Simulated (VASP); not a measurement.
VASP runs on SnGe share one base input (PBE GGA, plane waves, VASP's PBE PAW potentials (set 64)) and change the settings named in each case.

File POSCAR:
```
SnGe
1
    4.5964690000     0.0000000000     0.0000000000
   -2.2982340000     3.9806600000     0.0000000000
    0.0000000000     0.0000000000    14.0000000000
Sn Ge
1 1
Direct
  0.6666670000   0.3333330000   0.5000000000
  0.3333330000   0.6666670000   0.5000000000
```

**KPOINTS**
```
K-points
0
G
  6 6 1
```

**INCAR**
```
SYSTEM=SnGe
PREC=Accurate; ENCUT=300; LREAL=.FALSE.
LASPH=.TRUE.
EDIFF=1E-6; NELM=100; ALGO=Normal
LMAXMIX=4
ISMEAR=-1; SIGMA=0.1
GGA=PE
ISIF=2
LWAVE=.FALSE.; LCHARG=.FALSE.
```

POTCAR, in this order: Sn_d Ge_d (PBE.64 set). Program: vasp_std.

```json
[
 {"change": "base run", "E(σ→0) (eV/atom)": "-3.5226", "−TS (eV)": "-0.0284"},
 {"change": "GGA removed, POTCAR Sn_d Ge_d (LDA.64 set)", "E(σ→0) (eV/atom)": "-3.9842", "−TS (eV)": "-0.0335"},
 {"change": "GGA_COMPAT = .FALSE., LNONCOLLINEAR = .TRUE., LSORBIT = .TRUE., MAGMOM = 0.0 0.0 0.0 0.0 0.0 0.0, program vasp_ncl", "E(σ→0) (eV/atom)": "-3.5563", "−TS (eV)": "-0.0279"},
 {"change": "KPOINTS 4×4×1 Γ-centred mesh", "E(σ→0) (eV/atom)": "-3.5097", "−TS (eV)": "-0.0407"}
]
```
 Energies of different potentials or functionals have different zeros. The k-meshes are coarse for this metallic sheet: −TS moves more between the two meshes than with the functional or spin-orbit coupling, so its small differences in those rows aren't converged.  The cell holds a wide vacuum, so values per volume refer to the whole cell. Unless said otherwise, spin-orbit coupling is left out, though it shifts the bands of the heavy elements here.

Left out are runs that ran out of time, are held back, or changed the cell or the kind of run, fixed moments of cells without a moment, rows past the twelfth, gaps on odd meshes, pressures of charged cells and columns that move by less than the noise.

The cell is a hypothetical flat honeycomb sheet with vacuum, run as built without relaxing it. Sheets of these elements prefer to buckle, so the energies aren't those of the sheet's ground state.
